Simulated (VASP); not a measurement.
Sb (a7) relaxed at rising pressure, in one space group throughout; other phases were not tried. The a7 distortion (three short and three long bonds per atom) shrinks under pressure: the bonds are 2.91 and 3.28 Å at 0 GPa but 2.92 and 2.94 Å at 10 GPa, where the structure is nearly simple cubic. The pressures are those reached. The numbers are results of LDA (Ceperley-Alder, Perdew-Zunger), VASP's LDA PAW potentials (set 64) (plane waves; VASP), not measurements.

```csv
P (GPa),V (Å³/atom),k-mesh
0.00,29.319,10×10×10
4.98,26.856,11×11×11
10.03,25.093,11×11×11
19.95,23.277,11×11×11
29.89,21.956,11×11×11
```

A change of mesh leaves a small step in the series.

Fit an equation of state and predict the volume at 44.99 GPa.

Least squares on the third-order Birch-Murnaghan form, P = (3B0/2)(y⁷ − y⁵)[1 + (3/4)(B′ − 4)(y² − 1)] with y = (V0/V)^(1/3), gives V0 = 29.375 Å³/atom, B0 = 38 GPa and B′ = 7.1, and so 20.593 Å³/atom. The run gave 20.403 Å³/atom, -0.9 % from the fit. One smooth equation of state doesn't strictly hold here, since the structure changes along the series: at 44.99 GPa all six bonds are 2.74 Å, and the rhombohedral angle is 56.0°, against 59.4° at 19.95 GPa (60° would be simple cubic).

Pressures at which the relaxation failed are left out.

The material is Sb, started in the a7 structure.
